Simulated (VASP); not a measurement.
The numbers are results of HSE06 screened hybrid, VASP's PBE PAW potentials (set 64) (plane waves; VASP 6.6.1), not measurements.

Input for VASP

POSCAR:
```
GaZn35O36
1
    4.9323206951    -8.5430314022     0.0000000000
    4.9323206951     8.5430314022     0.0000000000
    0.0000000000     0.0000000000    10.5847754187
Zn O Ga
35 36 1
Direct
  0.2218990045   0.1104949329   0.2501231627
  0.1110989060   0.2220940246   0.0007175943
  0.2219428659   0.1105839214   0.7510595885
  0.1094329607   0.2187753459   0.5013322640
  0.2216201133   0.4441737082   0.2479851786
  0.1110869724   0.5556778138   0.0006985657
  0.2191158949   0.4429311747   0.7512602549
  0.1093212510   0.5573290374   0.5013516918
  0.2218914566   0.7780196471   0.2501311964
  0.1111275773   0.8888966640   0.0003210726
  0.2219621146   0.7780443280   0.7510876623
  0.1108973280   0.8887755660   0.5006633341
  0.5561884397   0.1114112356   0.2499004680
  0.4443454030   0.2220778417   0.0007658745
  0.5555726228   0.1110972679   0.7510839342
  0.4424033903   0.2186212659   0.5014114197
  0.5556545611   0.4440891935   0.2480568507
  0.4444155970   0.5555448355   0.0011701576
  0.5569320968   0.4429263690   0.7512802149
  0.5557262587   0.7781514784   0.2480734520
  0.4443859007   0.8889024537   0.0008290271
  0.5569318501   0.7805961957   0.7512770664
  0.4423885749   0.8903577004   0.5014041378
  0.8885694484   0.1113321142   0.2498695798
  0.7778152113   0.2222325015   0.0001800300
  0.8888433088   0.1110706777   0.7510341796
  0.7777161569   0.2221633415   0.5017847863
  0.8884980389   0.4438369677   0.2498229216
  0.7778661675   0.5556638958   0.0007837435
  0.8888083744   0.4444133644   0.7510295060
  0.7809789895   0.5572471101   0.5013982084
  0.8894753677   0.7780138117   0.2501587711
  0.7778719238   0.8888748772   0.0008043398
  0.8893816081   0.7780327986   0.7511118053
  0.7810268491   0.8903274486   0.5013906889
  0.2222274938   0.1113194118   0.4396235817
  0.1112849725   0.2227606723   0.1909582300
  0.2223802462   0.1113707828   0.9405632693
  0.1113652546   0.2224247674   0.6900191162
  0.2317538848   0.4493309707   0.4428581694
  0.1112180766   0.5551930782   0.1909373428
  0.2230884554   0.4449016442   0.9396003404
  0.1113410414   0.5556954744   0.6900303885
  0.2222158866   0.7775331807   0.4396263120
  0.1110860589   0.8888601312   0.1899083512
  0.2224071088   0.7776806361   0.9405848524
  0.1110659187   0.8888713136   0.6902142003
  0.5558398408   0.1111970883   0.4398568963
  0.4447624865   0.2227189765   0.1909851968
  0.5553173467   0.1109557913   0.9406236269
  0.4443230448   0.2223885685   0.6900881790
  0.5504937969   0.4490642854   0.4429389902
  0.4443293146   0.5554850601   0.1915118075
  0.5551006049   0.4448635711   0.9396257460
  0.4443025510   0.5554845962   0.6811205559
  0.5504753695   0.7679483401   0.4429582628
  0.4447768760   0.8886581922   0.1910484991
  0.5551015408   0.7768617861   0.9396298090
  0.4443152036   0.8885646836   0.6900733099
  0.8885778599   0.1111608572   0.4398285796
  0.7777895284   0.2222060050   0.1897618459
  0.8890170261   0.1109410374   0.9405775891
  0.7777600297   0.2222136787   0.6909198790
  0.8885184677   0.4439506610   0.4397999565
  0.7770820335   0.5551557160   0.1910076360
  0.8890059399   0.4447152552   0.9405675614
  0.7774778594   0.5556703957   0.6900691589
  0.8884050679   0.7774684500   0.4396416008
  0.7771455839   0.8885972257   0.1910291195
  0.8886376452   0.7776332719   0.9406214114
  0.7774744031   0.8885014417   0.6900697480
  0.4443155967   0.5554760914   0.5000201514
```

**KPOINTS**
```
Automatic
0
G
 1 1 1
0 0 0
```

### INCAR
```
! general
SYSTEM  =GaZn35O36
PREC    =Normal
ENCUT   =400   ! plane-wave cut-off (eV)
LREAL   =Auto   ! projection in real space or not
LASPH   =.TRUE.   ! aspherical one-centre terms
ISYM    =0
NELECT  =637.0

! electronic loop
EDIFF   =1E-5   ! SCF stop (eV)
NELM    =50   ! most electronic steps
NELMIN  =4
ALGO    =Normal   ! blocked Davidson
LMAXMIX =4   ! l cut-off of mixed one-centre charges

! smearing
ISMEAR  =0   ! Gaussian
SIGMA   =0.05   ! width (eV)

! functional
GGA     =PE   ! PBE
LHFCALC =.TRUE.
AEXX    =0.25
HFSCREEN=0.2   ! 1/Angstrom
PRECFOCK=Fast

! spin
ISPIN   =2   ! spin-polarised
MAGMOM  =72*0.0139
NUPDOWN =1

! ions
ISIF    =0

! output
LWAVE   =.FALSE.
LCHARG  =.FALSE.
LORBIT  =10
```

POTCAR, in this order: Zn O Ga (PBE.64 set). Program: vasp_gam. Read from the step before: WAVECAR.

Q: What will the output report for the number of irreducible k-points (NKPTS), largest plane-wave count, FFT grid (NGX, NGY, NGZ)?

A: 
```json
{
 "number of irreducible k-points (NKPTS)": "1",
 "largest_plane_wave_count": "8073",
 "FFT grid (NGX, NGY, NGZ)": "48 × 48 × 54"
}
```

The cell is a supercell with a defect, built from ZnO (wurtzite): Ga_Zn, charge +2. The cell's shape comes from a PBE relaxation.
